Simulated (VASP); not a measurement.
Wanted: the native input for a VASP 6.6.1 run.

| Quantity | Value |
| --- | --- |
| Task | relaxation of cell and atoms |
| Functional | PBE |
| Potentials or basis | VASP PAW PBE potentials, release 64 (Ti_sv, N, O) |
| Cutoff | 600 eV |
| k mesh | 8 × 8 × 8 |
| Occupations | methfessel-paxton, width 0.2 eV |
| Spin | no spin polarisation |
| Further INCAR settings | ALGO = Fast; EDIFF = 1e-07; IBRION = 2; EDIFFG = -0.01; NSW = 40; ISIF = 3 |

The structure of Ti8N7O (a cell with a defect) lies in POSCAR:

```
Ti8N7O
1.0
    0.0000000000      4.2400000000      4.2400000000
    4.2400000000      0.0000000000      4.2400000000
    4.2400000000      4.2400000000      0.0000000000
Ti N O
8 7 1
Direct
    0.0000000000      0.0000000000      0.0000000000
    0.0000000000      0.0000000000      0.5000000000
    0.0000000000      0.5000000000      0.0000000000
    1.0000000000      0.5000000000      0.5000000000
    0.5000000000      0.0000000000      0.0000000000
    0.5000000000      1.0000000000      0.5000000000
    0.5000000000      0.5000000000      0.0000000000
    0.5000000000      0.5000000000      0.5000000000
    0.2500000000      0.2500000000      0.7500000000
    0.2500000000      0.7500000000      0.2500000000
    0.2500000000      0.7500000000      0.7500000000
    0.7500000000      0.2500000000      0.2500000000
    0.7500000000      0.2500000000      0.7500000000
    0.7500000000      0.7500000000      0.2500000000
    0.7500000000      0.7500000000      0.7500000000
    0.2500000000      0.2500000000      0.2500000000
```

The cell was built by a generator and needn't be a form met in nature.

These files were run (other wordings do the same):

INCAR

```
SYSTEM = Ti8N7O
ALGO = Fast ; EDIFF = 1E-7
EDIFFG = -0.01 ; ENCUT = 600
GGA = PE ; IBRION = 2
ISIF = 3 ; ISMEAR = 1
KPAR = 8 ; LASPH = .True.
LCHARG = .False. ; LREAL = .False.
LWAVE = .False. ; NELM = 80
NSW = 40 ; PREC = Accurate
SIGMA = 0.2
```

KPOINTS

```
k-points
0
Gamma
  8 8 8
  0 0 0
```

Potentials or basis: VASP PAW PBE potentials, release 64 (Ti_sv, N, O).

Run with:

```console
$ cat potpaw_PBE.64/Ti_sv/POTCAR potpaw_PBE.64/N/POTCAR potpaw_PBE.64/O/POTCAR > POTCAR
$ mpirun -np 8 vasp_std > vasp.out
```

Results of the run:

```
Relaxed volume                         : 9.65 Å³/atom
Relaxed cell                           : a = 6.022 Å, b = 6.022 Å, c = 6.022 Å, α = 60.00°, β = 60.00°, γ = 60.00°
Space group after relaxing (to 0.05 Å) : Fm-3m (No. 225)
Energy gained by relaxing              : 22.5 meV/atom
Ionic steps                            : 8
Pressure after relaxing                : 0.1 GPa
Largest force after relaxing           : 0.003 eV/Å
Band gap on the k mesh                 : none (metal or under the smearing width)
```

Caveat: an odd number of electrons without spin polarisation forces a metal; a magnetic or distorted state may lie lower; semilocal functionals often make such compounds metallic where correlation or magnetic order opens a gap, which also shifts bond lengths.

Wall time 45 min on 8 MPI ranks on Intel(R) Xeon(R) Platinum 8488C (Sapphire Rapids), with other jobs on the host, peak memory 0.63 GiB a rank.
